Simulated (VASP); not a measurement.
Data:

```yaml
crystal:
  lattice:
    - [1.56475, -2.71023, 0.00000]
    - [1.56475, 2.71023, 0.00000]
    - [0.00000, 0.00000, 5.01493]
  atoms:
    - { symbol: Al, position: [0.65868, 0.32534, 0.50012] }
    - { symbol: Al, position: [0.33333, 0.66667, 0.00012] }
    - { symbol: N, position: [0.66667, 0.33333, 0.88188] }
    - { symbol: N, position: [0.33333, 0.66667, 0.38188] }
```

All values below come from PBE GGA, VASP's PBE PAW potentials (set 64) (plane waves; VASP). Run with 600 eV cut-off, 10×10×6 Γ-centred mesh, Gaussian smearing of 0.050 eV, potentials Al N.

Task: Which forces act on the atoms, in eV/Å?

Result: 
```
atom      Fx      Fy      Fz
----  ------  ------  ------
Al1    0.375   0.016   0.018
Al2   -0.016  -0.001   0.010
N3    -0.037   0.000  -0.010
N4    -0.322  -0.015  -0.017
```

Task: Give the stress tensor in GPa (positive for a compressed cell).

Result: 
```
-0.13   0.77   0.46
 0.77  -0.17   0.03
 0.46   0.03  -0.13
```
The pressure is its mean diagonal, -0.14 GPa.

The compound is AlN in the wurtzite structure. This cell was strained or had an atom moved on purpose.
